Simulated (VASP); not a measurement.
These are SCAN meta-GGA, VASP's PBE PAW potentials (set 64) (plane waves; VASP) values and carry that method's errors.

A VASP calculation is set up with these files.

**KPOINTS**
```
kpoints
0
gamma
  14 14 14
0 0 0
```

POSCAR:
```
ZrN
1
    0.0000000000     2.2443220598     2.2443220598
    2.2443220598     0.0000000000     2.2443220598
    2.2443220598     2.2443220598     0.0000000000
Zr N
1 1
Direct
  0.0000000000   0.0000000000   0.0000000000
  0.5000000000   0.5000000000   0.5000000000
```

INCAR:
```
ISIF  =  2   ! forces and stress, cell fixed
ALGO  =  Normal
LWAVE  =  .FALSE.
METAGGA  =  SCAN
LREAL  =  .FALSE.
EDIFF  =  1E-7   ! SCF stop (eV)
LCHARG  =  .FALSE.
LASPH  =  .TRUE.   ! aspherical one-centre terms
SYSTEM  =  ZrN
SIGMA  =  0.1   ! width (eV)
ENCUT  =  520   ! plane-wave cut-off (eV)
PREC  =  Accurate
LMAXMIX  =  4
ISMEAR  =  1   ! Methfessel-Paxton
NELM  =  100   ! most electronic steps
LMIXTAU  =  .TRUE.
```

POTCAR, in this order: Zr_sv N (PBE.64 set). Program: vasp_std.

Output of the run:

### OSZICAR
```
       N       E                     dE             d eps       ncg     rms          rms(c)
DAV:   1     0.104881685450E+03    0.10488E+03   -0.97984E+03  2496   0.145E+03
DAV:   2    -0.473250508468E+02   -0.15221E+03   -0.14346E+03  2940   0.387E+02
DAV:   3    -0.549728257815E+02   -0.76478E+01   -0.75705E+01  3692   0.818E+01
DAV:   4    -0.552582504279E+02   -0.28542E+00   -0.28430E+00  3332   0.142E+01
DAV:   5    -0.552671307787E+02   -0.88804E-02   -0.88791E-02  3440   0.185E+00    0.276E+01
DAV:   6    -0.417967312173E+02    0.13470E+02   -0.14842E+01  3164   0.396E+01    0.104E+01
DAV:   7    -0.441574611133E+02   -0.23607E+01   -0.25388E+00  3160   0.135E+01    0.546E+00
DAV:   8    -0.437942588570E+02    0.36320E+00   -0.49670E-01  2924   0.876E+00    0.155E+00
DAV:   9    -0.438446996718E+02   -0.50441E-01   -0.17526E-01  2852   0.468E+00    0.491E-01
DAV:  10    -0.438547121099E+02   -0.10012E-01   -0.10269E-01  2832   0.345E+00    0.263E-01
DAV:  11    -0.438925402383E+02   -0.37828E-01   -0.22539E-02  2612   0.202E+00    0.131E-01
DAV:  12    -0.438938642867E+02   -0.13240E-02   -0.59452E-03  3004   0.898E-01    0.271E-02
DAV:  13    -0.438932368260E+02    0.62746E-03   -0.11392E-03  3568   0.415E-01    0.482E-02
DAV:  14    -0.438939688605E+02   -0.73203E-03   -0.12352E-03  2680   0.418E-01    0.324E-02
DAV:  15    -0.438938425457E+02    0.12631E-03   -0.20903E-04  2964   0.192E-01    0.205E-02
DAV:  16    -0.438938361057E+02    0.64400E-05   -0.15693E-05  2776   0.592E-02    0.929E-03
DAV:  17    -0.438938543073E+02   -0.18202E-04   -0.14275E-05  3620   0.378E-02    0.549E-03
DAV:  18    -0.438938496663E+02    0.46410E-05   -0.80790E-07  2984   0.153E-02    0.394E-03
DAV:  19    -0.438938516331E+02   -0.19668E-05   -0.13815E-07  1868   0.549E-03    0.315E-03
DAV:  20    -0.438938494146E+02    0.22185E-05   -0.50314E-07  3032   0.649E-03    0.765E-04
DAV:  21    -0.438938506627E+02   -0.12481E-05   -0.47148E-08  1384   0.317E-03    0.271E-04
DAV:  22    -0.438938502503E+02    0.41233E-06   -0.62191E-09  1316   0.972E-04    0.146E-04
DAV:  23    -0.438938502660E+02   -0.15712E-07   -0.17276E-09  1288   0.493E-04
   1 F= -.43893850E+02 E0= -.43893601E+02  d E =-.748637E-03
```

OUTCAR:
```
------------------------ aborting loop because EDIFF is reached ----------------------------------------
  FORCE on cell =-STRESS in cart. coord.  units (eV):
  Direction    XX          YY          ZZ          XY          YZ          ZX
  --------------------------------------------------------------------------------------
  Total        2.6470510      2.6470510      2.6470510     -0.0000000      0.0000000     -0.0000000
  in kB      187.5803550    187.5803550    187.5803550     -0.0000000      0.0000000     -0.0000000
  external PRESSURE =     187.5803550 kB  Pullay stress =       0.0000000 kB
  volume of cell :       22.61
      direct lattice vectors                 reciprocal lattice vectors
     0.000000000  2.244322060  2.244322060    -0.222784425  0.222784425  0.222784425
     2.244322060  0.000000000  2.244322060     0.222784425 -0.222784425  0.222784425
     2.244322060  2.244322060  0.000000000     0.222784425  0.222784425 -0.222784425
 POSITION                                       TOTAL-FORCE (eV/Angst)
 -----------------------------------------------------------------------------------
      0.00000      0.00000      0.00000         0.000000      0.000000      0.000000
      2.24432      2.24432      2.24432         0.000000     -0.000000      0.000000
 -----------------------------------------------------------------------------------
    total drift:                                0.000000     -0.000000     -0.000000
  FREE ENERGIE OF THE ION-ELECTRON SYSTEM (eV)
  ---------------------------------------------------
  free  energy   TOTEN  =       -43.8938502660 eV

  energy  without entropy=      -43.8931016295  energy(sigma->0) =      -43.89360072
```
(Selected blocks of OUTCAR.)

The compound is ZrN in the rock salt structure. This cell is one point of a volume scan, at 0.94 of the reference volume. The electron count is odd and the run is not spin-polarised, which forces a metal.
